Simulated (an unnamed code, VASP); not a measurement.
# Ta (Ta wire along [110], 3 atoms a period) in two plane-wave programs

One calculation is typed for both programs; each brings its own data sets. How far apart do they land? Of the first pair: The structure shown is the start of the unnamed-code relaxation below; VASP solves that cell, so the two are compared at the walk's first step.

Calculated with the unnamed code; plane waves, with VASP 6.6.1 beside it; PBE.

## Step 1: Set-up

The cell holds 3 atoms: 3 Ta. Cell: a = 10.120 Å, b = 6.800 Å, c = 4.695 Å, α = 90.0°, β = 90.0°, γ = 90.0°. Vacuum lies along a and b. The structure's axis is c.

## Step 2: unnamed code: relaxation, PBE

The unnamed code runs on its default PAW (the set named soft_2) files.

The two programs are compared at the cell with which this relaxation starts, whose forces are those of its first step.

Input file input.yaml:

```yaml
crystal:
  lattice:
    - [10.12, 0.0, 0.0]
    - [0.0, 6.8, 0.0]
    - [0.0, 0.0, 4.6951890271]
  atoms:
    - { symbol: Ta, position: [0.5, 0.5, 0.0] }
    - { symbol: Ta, position: [0.335968379, 0.5, 0.5] }
    - { symbol: Ta, position: [0.664031621, 0.5, 0.5] }
kpoints:
  mp_grid: { grid: [1, 1, 18] }
scf:
  occupations: { method: fermi_dirac, width: 0.05 }
hamiltonian:
  xc: pbe
relax:
  cell: { fix: [a, b, alpha, beta, gamma] }
  max_steps: 60
```

Launch:

```console
$ dft run input.yaml --threads 4 --pin off --max-ram 16384MiB --backend cpu --events-out ev --progress --plain --runs-dir out
```

Numbers of over 12 decimals in the logs are rounded to 6 here.

Output:

```text
Engine: dft, aarch64-unknown-linux-gnu
Pseudopotentials: kind: paw
Pseudopotential: Ta, paw, valence charge 13, recommended cutoff 420 eV (normal), Ta.paw
Functional definition: PBE
  parameter kappa = 0.804
  parameter beta = 0.066725
  exchange = pbe_x(kappa = kappa, mu = beta*pi^2/3)
  correlation = pbe_c(beta = beta)
Crystal: 3 atoms, lattice volume = 323.104 Å³
Basis set: ecut = 420 eV, 6317 PW (Γ), exchange–correlation on 144×96×64 points (8 copies of the dense FFT grid, shifted against one another)
Bands: 24, of which v1, the nominal top of the filled ones, is band 20 counted from 1 (19 counted from 0)
Symmetry: 8 space group operations
Space group: Pmmm (ITA 47), of the structure as read, at distance tolerance 6.9e-5 Å
k-points: 10 of 18
Non-local potential: Ta, projectors of the file, l = 0: 3, l = 1: 2, l = 2: 2, l = 3: 1
PAW form: soft (Blöchl's): semilocal exchange-correlation on the pseudo side does not see the compensation charge
PAW one-centre angular grid: Ta, 590 points (default); XC on 64 Gauss nodes
Initial density: superposition of atomic densities (neutral atoms: chi_scale 0, normalization atom), corrected by the library's trained network
Initial wavefunctions: pseudopotential atomic-orbital guess
Functional: x = pbe(κ = 0.804, μ = 0.219515), c = pbe(β = 0.066725)
SCF iter   1: F=—  HF=-29783.130994 eV  |F-HF|=—  |Δ(HF+E_count)|=         —  Δρ=7.06e-3  dr2=2.60e-1  ethr=1.77e-3  ⟨swp⟩=5.9  Hψ=991  notcnv=0
preconditioner: auto → LDOS  [metal: Δε(μ)=0.010 eV  Ē_g=1.758 eV  σ=0.050 eV  W_gap=0.05  n_scr=40 (ndim 8)  ℏωp=8.0 eV  f_vac=0.520  D(μ)=13.97/eV (n_scr^D=110)  β→1.0]
SCF iter   2: F=—  HF=-29783.110467 eV  |F-HF|=—  |Δ(HF+E_count)|=   2.05e-2  Δρ=2.20e-3  dr2=2.16e-2  ethr=6.66e-4  ⟨swp⟩=2.1  Hψ=355  notcnv=0
SCF iter   3: F=—  HF=-29783.113680 eV  |F-HF|=—  |Δ(HF+E_count)|=   3.21e-3  Δρ=1.52e-3  dr2=1.29e-2  ethr=5.53e-5  ⟨swp⟩=2.0  Hψ=355  notcnv=0
SCF iter   4: F=—  HF=-29783.112309 eV  |F-HF|=—  |Δ(HF+E_count)|=   1.37e-3  Δρ=3.69e-4  dr2=1.17e-3  ethr=3.32e-5  ⟨swp⟩=2.0  Hψ=288  notcnv=0
SCF iter   5: F=—  HF=-29783.112315 eV  |F-HF|=—  |Δ(HF+E_count)|=   6.00e-6  Δρ=1.16e-4  dr2=6.35e-5  ethr=3.01e-6  ⟨swp⟩=2.0  Hψ=312  notcnv=0
SCF iter   6: F=—  HF=-29783.112450 eV  |F-HF|=—  |Δ(HF+E_count)|=   1.35e-4  Δρ=4.25e-5  dr2=1.40e-5  ethr=1.63e-7  ⟨swp⟩=2.0  Hψ=408  notcnv=0
SCF iter   7: F=—  HF=-29783.112452 eV  |F-HF|=—  |Δ(HF+E_count)|=   1.58e-6  Δρ=1.47e-5  dr2=1.40e-6  ethr=3.58e-8  ⟨swp⟩=2.1  Hψ=339  notcnv=0
SCF iter   8: F=-29783.112452 eV  HF=-29783.112452 eV  |F-HF|=2.61e-9  |Δ(HF+E_count)|=   3.74e-7  Δρ=3.59e-6  dr2=8.05e-8  ethr=2.56e-10  ⟨swp⟩=3.4  Hψ=999  notcnv=0
SCF 1 converged in 8 iterations: F = -29783.112452 eV  dr2 = 8.05e-8
  greatest PAW one-centre occupation: 0.999 electrons in one spin orbital (limit 2), on the Ta atom at site 0 (counted from 0), in its partial waves of l = 0
relax step   1: F+E_penalty+E_count = -29783.11245193 eV  Δ(F+E_penalty+E_count) = +0.000e0 eV  max|allowed force component| = 4.060e0 eV/Å  Δτ_max = 0.0000 Å  P = -5.049 GPa  Ω = 323.104 Å³  fix = [a, b, alpha, beta, gamma]  reactions: a -6.733, b -0.401 GPa  (8 SCF iters, dr2 threshold 1.00e-7 eV, accepted)
[...]
relax step   5: F+E_penalty+E_count = -29786.12929980 eV  Δ(F+E_penalty+E_count) = -8.435e-2 eV  max|allowed force component| = 7.691e-1 eV/Å  Δτ_max = 0.0278 Å  P = -0.628 GPa  Ω = 311.801 Å³  energy of the carried Pulay correction = +5.097e-4 eV  fix = [a, b, alpha, beta, gamma]  reactions: a -1.044, b -0.372 GPa  (11 SCF iters, accepted)
[...]
relax step   6: F+E_penalty+E_count = -29786.14634784 eV  Δ(F+E_penalty+E_count) = -1.705e-2 eV  max|allowed force component| = 1.636e-1 eV/Å  Δτ_max = 0.0255 Å  P = -0.015 GPa  Ω = 310.949 Å³  energy of the carried Pulay correction = +5.489e-4 eV  fix = [a, b, alpha, beta, gamma]  reactions: a +0.145, b -0.392 GPa  (7 SCF iters, dr2 threshold 3.00e-7 eV, accepted)
[...]
relax step   7: F+E_penalty+E_count = -29786.14723493 eV  Δ(F+E_penalty+E_count) = -8.871e-4 eV  max|allowed force component| = 8.692e-3 eV/Å  Δτ_max = 0.0033 Å  P = -0.143 GPa  Ω = 311.470 Å³  energy of the carried Pulay correction = +5.249e-4 eV  fix = [a, b, alpha, beta, gamma]  reactions: a -0.049, b -0.389 GPa  (5 SCF iters, dr2 threshold 3.00e-7 eV, accepted)
[...]
relax step   8: F+E_penalty+E_count = -29786.14674401 eV  Δ(F+E_penalty+E_count) = +4.909e-4 eV  max|allowed force component| = 8.818e-3 eV/Å  Δτ_max = 0.0000 Å  P = -0.143 GPa  Ω = 311.470 Å³  fix = [a, b, alpha, beta, gamma]  reactions: a -0.048, b -0.389 GPa  stress off target by 7.46e-3 GPa on what of the cell is left free  SCF on the basis re-selected at this cell (its energy is not comparable with the rows above)  (6 SCF iters)
basis re-selected at this cell: Δ(F+E_penalty+E_count) = +4.909e-4 eV, ΔP = -0.000 GPa vs the last step (what re-selecting the basis moved, of the pressure what is left beyond the Pulay correction that the steps carried, after the strain that the cell walked since its last selection, with what the two solves' SCF thresholds leave and, on support functions, any second-order correction that the steps lacked; it is no m [...]
SCF converged after 6 iterations
Free energy (F): -29786.146744 eV
Harris-Foulkes:  -29786.146744 eV  (|F-HF|=1.09e-11)
Internal energy: -29786.115622 eV  (E = F + TS)
E sigma→0 (E₀):  -29786.131183 eV
Entropy (-TS):   -0.031122 eV (-10.374 meV/atom)
Fermi energy:    0.371575 eV
--- Per-component energies (eV) ---
  E_band       = -1026.481691
  E_kinetic    = 1091.611708
  E_local      = -8285.530978  (includes V_loc(G=0)·N_el)
  E_nonlocal   = 51.974141
  E_hartree    = 3526.819946
  E_xc         = -646.111904
  E_vxc        = -599.587238  (∫ρ·V_xc dr)
  E_paw        = -25190.523361  (= ΣΔE_a)
  E_vpaw       = -338.589747  (= ΣTr[D̂ρ^β])
  E_aug_tail   = 0.000450  (compensation charges beyond the density's cutoff)
  E_ewald      = -334.355624
  E_smearing   = -0.031122  (= −TS)
  E_closure    = -0.000000  (closes the sum)
  Σ components = -29786.146744   (vs F -29786.146744, Δ=0.00e0)
--- Forces (eV/Å), atoms counted from 1 ---
  atom   1  Ta     0.00000000    -0.00000000     0.00000000
  atom   2  Ta    -0.00881801     0.00000000     0.00000000
  atom   3  Ta     0.00881801    -0.00000000    -0.00000000
  max |Σ_I F_I| component: 1.73e-18 eV/Å
--- Stress (GPa, compression-positive) ---
       -0.048250      -0.000000       0.000000
       -0.000000      -0.388579       0.000000
        0.000000       0.000000       0.007458
  P = ⅓ Tr σ = -0.1431 GPa (-1.431 kbar)
--- Relaxed structure (7 steps of the walk, 6 accepted, 1 SCFs on fresh bases) ---
  F+E_penalty+E_count = -29786.14674401 eV   max|allowed force component| = 8.818e-3 eV/Å   (the final SCF, on the basis selected at the relaxed cell)
  cell:  # Å, volume = 311.4696 Å³
    - [10.12, 0, 0]
    - [0, 6.8, 0]
    - [0, 0, 4.526122]
  atoms:
    - { symbol: Ta, position: [0.5, 0.5, 0] }
    - { symbol: Ta, position: [0.379330, 0.5, 0.5] }
    - { symbol: Ta, position: [0.620670, 0.5, 0.5] }
```

Elapsed: 23 s, on 4 threads of Arm Neoverse N1, shared host; peak memory 0.58 GiB.

## Step 3: VASP: single point, PBE, start cell, pair 1

The same cell, functional, mesh and smearing now go to VASP, with its own data sets.

Lines of VASP's logs that name or quote its potential files are left out.

Input file INCAR:

```
SYSTEM = Ta
PREC = Accurate
ENCUT = 400
EDIFF = 1E-06
NELM = 120
ISMEAR = -1
SIGMA = 0.05
LREAL = .FALSE.
ALGO = Normal
GGA = PE
NBANDS = 22
LASPH = .TRUE.
LORBIT = 11
LWAVE = .FALSE.
LCHARG = .FALSE.
ISIF = 2
GGA_COMPAT = .FALSE.
```

Input file POSCAR:

```
Ta
1.0
   10.1200000000      0.0000000000      0.0000000000
    0.0000000000      6.8000000000      0.0000000000
    0.0000000000      0.0000000000      4.6951890000
Ta
3
Direct
    0.5000000000      0.5000000000      0.0000000000
    0.3359683794      0.5000000000      0.5000001065
    0.6640316206      0.5000000000      0.5000001065
```

Input file KPOINTS:

```
Automatic mesh
0
Gamma
1 1 18
0 0 0
```

PAW data sets: Ta_pv (PBE family, release 64).

Launch:

```console
$ mpirun -np 1 vasp_std
```

Output:

```text
[banner, memory and clock lines left out]
running    1 mpi-ranks, on    1 nodes
 distrk:  each k-point on    1 cores,    1 groups
 distr:  one band on    1 cores,    1 groups

 POSCAR found type information on POSCAR Ta
 POSCAR found :  1 types and       3 ions
 LDA part: xc-table for (Slater+PW92), standard interpolation
 POSCAR, INCAR and KPOINTS ok, starting setup
 FFT: planning ... GRIDC
 FFT: planning ... GRID_SOFT
 FFT: planning ... GRID
 WAVECAR not read
 entering main loop
       N       E                     dE             d eps       ncg     rms          rms(c)
DAV:   1     0.138512886138E+03    0.13851E+03   -0.15342E+04   648   0.921E+02
DAV:   2    -0.116868855757E+02   -0.15020E+03   -0.14411E+03   500   0.226E+02
DAV:   3    -0.244996585709E+02   -0.12813E+02   -0.11739E+02   622   0.461E+01
DAV:   4    -0.252701426523E+02   -0.77048E+00   -0.73226E+00   632   0.892E+00
DAV:   5    -0.253122273457E+02   -0.42085E-01   -0.41742E-01   638   0.177E+00    0.114E+01
DAV:   6    -0.236954432407E+02    0.16168E+01   -0.38332E+01   628   0.291E+01    0.767E+00
DAV:   7    -0.221289284305E+02    0.15665E+01   -0.14718E+01   604   0.126E+01    0.360E+00
DAV:   8    -0.218260690144E+02    0.30286E+00   -0.18262E+00   616   0.643E+00    0.822E-01
DAV:   9    -0.218364405019E+02   -0.10371E-01   -0.24575E-01   706   0.204E+00    0.583E-01
DAV:  10    -0.218343020659E+02    0.21384E-02   -0.12001E-01   636   0.137E+00    0.387E-01
DAV:  11    -0.218345856061E+02   -0.28354E-03   -0.49188E-02   640   0.970E-01    0.192E-01
DAV:  12    -0.218354669844E+02   -0.88138E-03   -0.70953E-03   622   0.387E-01    0.684E-02
DAV:  13    -0.218373078335E+02   -0.18408E-02   -0.24589E-03   664   0.177E-01    0.571E-02
DAV:  14    -0.218380599936E+02   -0.75216E-03   -0.10797E-03   540   0.152E-01    0.247E-02
DAV:  15    -0.218382038064E+02   -0.14381E-03   -0.25949E-04   618   0.651E-02    0.109E-02
DAV:  16    -0.218382227848E+02   -0.18978E-04   -0.33189E-05   518   0.307E-02    0.606E-03
DAV:  17    -0.218382290383E+02   -0.62535E-05   -0.15723E-05   446   0.224E-02    0.198E-03
DAV:  18    -0.218382300812E+02   -0.10429E-05   -0.29277E-06   560   0.638E-03    0.174E-03
DAV:  19    -0.218382303557E+02   -0.27455E-06   -0.11143E-06   420   0.568E-03
   1 F= -.21838230E+02 E0= -.21785069E+02  d E =-.106322E+00
```

Parts of OUTCAR (step 3):

```text
ion  position               nearest neighbor table
   1  0.500  0.500  0.000-   2 2.88   3 2.88   2 2.88   3 2.88
   2  0.336  0.500  0.500-   1 2.88   1 2.88   3 3.32
   3  0.664  0.500  0.500-   1 2.88   1 2.88   2 3.32

  LATTYP: Found a simple orthorhombic cell.
 ALAT       =     4.6951890000
 B/A-ratio  =     1.4482910060
 C/A-ratio  =     2.1553977912

 Subroutine GETGRP returns: Found  8 space group operations
 (whereof  8 operations were pure point group operations)

The static configuration has the point symmetry D_2h.

 Found     10 irreducible k-points:

   k-points           NKPTS =     10   k-points in BZ     NKDIM =     10   number of bands    NBANDS=     22

   dimension x,y,z NGX =    70 NGY =   48 NGZ =   32
   dimension x,y,z NGXF=   140 NGYF=   96 NGZF=   64

   ENCUT  =  400.0 eV  29.40 Ry    5.42 a.u.  16.50 11.09  7.66*2*pi/ulx,y,z

   NELECT =      33.0000    total number of electrons

 k-points in reciprocal lattice and weights: Automatic mesh
   0.00000000  0.00000000  0.00000000       0.056
   0.00000000  0.00000000  0.05555556       0.111
   0.00000000  0.00000000  0.11111111       0.111
   0.00000000  0.00000000  0.16666667       0.111
   0.00000000  0.00000000  0.22222222       0.111
   0.00000000  0.00000000  0.27777778       0.111
   0.00000000  0.00000000  0.33333333       0.111
   0.00000000  0.00000000  0.38888889       0.111
   0.00000000  0.00000000  0.44444444       0.111
   0.00000000  0.00000000  0.50000000       0.056

 average (electrostatic) potential at core
       1 -44.8855       2 -45.5279       3 -45.5279

 E-fermi :  -1.9321

 k-point     1 :       0.0000    0.0000    0.0000
  band No.  band energies     occupation
    ...
     12      -3.5180      2.00000
     13      -2.6736      2.00000
     14      -2.4561      1.99994
     15      -2.3541      1.99957
     16      -2.1533      1.97636
     17      -1.8666      0.42542
     18      -1.4799      0.00024
     19      -1.4577      0.00015
     20      -1.3854      0.00004
     21      -1.0959      0.00000
    ...

 k-point     2 :       0.0000    0.0000    0.0556
  band No.  band energies     occupation
    ...
     13      -2.6194      2.00000
     14      -2.4924      1.99997
     15      -2.3536      1.99956
     16      -2.1217      1.95594
     17      -1.9484      1.16167
     18      -1.5898      0.00213
     19      -1.4454      0.00012
     20      -1.2988      0.00001
     21      -1.0657      0.00000
     22      -0.8935      0.00000

 k-point     3 :       0.0000    0.0000    0.1111
  band No.  band energies     occupation
    ...
     13      -2.5704      1.99999
     14      -2.4768      1.99996
     15      -2.3797      1.99974
     16      -2.0784      1.89833
     17      -2.0590      1.85371
     18      -1.7853      0.10093
     19      -1.4064      0.00005
     20      -1.1321      0.00000
     21      -1.0428      0.00000
     22      -0.8842      0.00000

  Total      -13.6149482     -0.8450018    -16.2149138      0.0000000     -0.0000000      0.0000000
  in kB      -67.5124817     -4.1901129    -80.4049383      0.0000000     -0.0000000      0.0000000
  external PRESSURE =     -50.7025110 kB  Pullay stress =       0.0000000 kB

  energy-cutoff  :      400.00
  volume of cell :      323.10
      direct lattice vectors                 reciprocal lattice vectors
    10.120000000  0.000000000  0.000000000     0.098814229  0.000000000  0.000000000
     0.000000000  6.800000000  0.000000000     0.000000000  0.147058824  0.000000000
     0.000000000  0.000000000  4.695189000     0.000000000  0.000000000  0.212983971

 POSITION                                       TOTAL-FORCE (eV/Angst)
 -----------------------------------------------------------------------------------
      5.06000      3.40000      0.00000         0.000000      0.000000      0.000000
      3.40000      3.40000      2.34760         4.061030      0.000000      0.000000
      6.72000      3.40000      2.34760        -4.061030      0.000000      0.000000
 -----------------------------------------------------------------------------------
    total drift:                                0.000000     -0.000000     -0.000352

  FREE ENERGIE OF THE ION-ELECTRON SYSTEM (eV)
  ---------------------------------------------------
  free  energy   TOTEN  =       -21.8382303557 eV

  energy  without entropy=      -21.7319086330  energy(sigma->0) =      -21.78506949

 total charge
# of ion       s       p       d       tot
------------------------------------------
    1        0.379   6.030   2.251   8.660
    2        0.413   5.955   2.216   8.583
    3        0.413   5.955   2.216   8.583
--------------------------------------------------
tot          1.204  17.940   6.682  25.827

[... 3 further parts left out ...]
```

## Step 4: Comparison

Known differences besides the potentials themselves: the data sets hold 39 valence electrons in the unnamed code (on its default PAW (the set named soft_2) files) and 33 in VASP; the cutoff is 420 eV in the unnamed code and 400 eV in VASP. Total energies have different zeros and are not compared.

Forces (eV/Å; atoms numbered as in POSCAR):

```csv
atom,"unnamed code x, y, z","VASP x, y, z"
Ta1,"0.000, 0.000, 0.000","0.000, 0.000, 0.000"
Ta2,"4.060, 0.000, 0.000","4.061, 0.000, 0.000"
Ta3,"-4.060, 0.000, 0.000","-4.061, 0.000, 0.000"
```

The forces differ by 0.3 meV/Å r.m.s., which is 0.0 % of the r.m.s. force of 1.914 eV/Å (both taken over all components).

## Step 5: unnamed code: relaxation, PBE

This run makes the geometry at which the two programs are then compared. The cell compared in this pair holds 311.47 Å³, against 323.10 Å³ for the pair before.

The structure compared here is the end of the unnamed-code relaxation.

This is the run of step 2 again, met here at its other cell.

## Step 6: VASP: single point, PBE, cell relaxed in part, pair 2

The same cell, functional, mesh and smearing now go to VASP, with its own data sets.

INCAR: that of step 3 with these lines changed.

```diff
@@ -2,3 +2,3 @@
 PREC = Accurate
-ENCUT = 400
+ENCUT = 500
 EDIFF = 1E-06
```

Input file POSCAR:

```
Ta
1.0
   10.1200000000      0.0000000000      0.0000000000
    0.0000000000      6.8000000000      0.0000000000
    0.0000000000      0.0000000000      4.5261216741
Ta
3
Direct
    0.5000000000      0.5000000000      0.0000000000
    0.3793302085      0.5000000000      0.5000000000
    0.6206697915      0.5000000000      0.5000000000
```

KPOINTS is that of step 3.

Launch:

```console
$ mpirun -np 1 vasp_std
```

Output:

```text
[... set-up lines as in an earlier step ...]
 entering main loop
       N       E                     dE             d eps       ncg     rms          rms(c)
DAV:   1     0.173033205960E+03    0.17303E+03   -0.16677E+04   624   0.110E+03
DAV:   2    -0.112743028139E+02   -0.18431E+03   -0.17508E+03   512   0.254E+02
DAV:   3    -0.275791973728E+02   -0.16305E+02   -0.15378E+02   620   0.557E+01
DAV:   4    -0.282751401324E+02   -0.69594E+00   -0.66170E+00   550   0.985E+00
[...]
DAV:  15    -0.248751956127E+02   -0.18744E-03   -0.86928E-05   488   0.526E-02    0.903E-03
DAV:  16    -0.248752028332E+02   -0.72205E-05   -0.20162E-05   582   0.314E-02    0.295E-03
DAV:  17    -0.248752030176E+02   -0.18435E-06   -0.28842E-06   502   0.141E-02
   1 F= -.24875203E+02 E0= -.24859653E+02  d E =-.310995E-01
```

From OUTCAR (step 6):

```text
  Total        0.0073156     -0.7757808      0.1166922      0.0000000      0.0000000      0.0000000
  in kB        0.0376308     -3.9905609      0.6002564      0.0000000      0.0000000      0.0000000
  external PRESSURE =      -1.1175579 kB  Pullay stress =       0.0000000 kB

 POSITION                                       TOTAL-FORCE (eV/Angst)
 -----------------------------------------------------------------------------------
      5.06000      3.40000      0.00000         0.000000      0.000000      0.000000
      3.83882      3.40000      2.26306        -0.056925      0.000000     -0.000000
      6.28118      3.40000      2.26306         0.056925      0.000000      0.000000
 -----------------------------------------------------------------------------------
    total drift:                               -0.000000      0.000000      0.000000

  FREE ENERGIE OF THE ION-ELECTRON SYSTEM (eV)
  ---------------------------------------------------
  free  energy   TOTEN  =       -24.8752030176 eV

  energy  without entropy=      -24.8441034792  energy(sigma->0) =      -24.85965325

[... 1 part as in an earlier step ...]

[... 2 further parts left out ...]
[key lines of the parts left out:]
E-fermi :  -1.9139
```

## Step 7: Side by side

What differs besides the data sets and the points named for the pairs above, as far as they apply: the data sets hold 39 valence electrons in the unnamed code (on its default PAW (the set named soft_2) files) and 33 in VASP; the cutoff is 420 eV in the unnamed code and 500 eV in VASP; the unnamed code's pressure holds a Pulay correction, VASP's none. Total energies have different zeros and are not compared.

The two programs side by side:

```csv
quantity,unnamed code,VASP,difference
pressure (GPa),-0.14,-0.11,-0.03
```

Forces (eV/Å; atoms numbered as in POSCAR):

```csv
atom,"unnamed code x, y, z","VASP x, y, z"
Ta1,"0.000, 0.000, 0.000","0.000, 0.000, 0.000"
Ta2,"-0.009, 0.000, 0.000","-0.057, 0.000, 0.000"
Ta3,"0.009, 0.000, 0.000","0.057, 0.000, 0.000"
```

The forces differ by 23 meV/Å r.m.s., where the r.m.s. force is 0.004 eV/Å in the unnamed code and 0.027 eV/Å in VASP: the atoms lie near their places of rest in the unnamed code, so a percentage would say little (all taken over all components).

## Step 8: What came out

```yaml
r_m_s_force_difference_single_point_pbe_start_cell_pair_1: 0.018 % of the r.m.s. force
r_m_s_force_difference_single_point_pbe_cell_relaxed_in_part_pair_2: 23 meV/Å
```

In words: The r.m.s. force difference is 23 meV/Å (single point, PBE, cell relaxed in part, pair 2), beyond the 12 meV/Å picked in this series as the mark of a large difference. The data sets hold unlike numbers of valence electrons (39 in the unnamed code and 33 in VASP), so part of the differences may come from the potentials. What causes the difference of the single point, PBE, cell relaxed in part, pair 2 pair stays open here. Such differences can come from data sets, numerical settings and the points named under the comparisons, not from the functional's error against experiment.

[Lines on the potential files, build, host, timing and source positions are cut from VASP's logs without a mark.]

[Logs are printed without paths, hosts, clocks, repeated set-up lines and the standing remarks that a program may print on its own settings, such as how far it seeks lower states.]

[Hosts, paths, dates, database ids (printed as entryN), source tags and the programs' standing remarks are cut or masked in the printed files.]

[VASP runs that did not converge can be left out without a line of their own.]
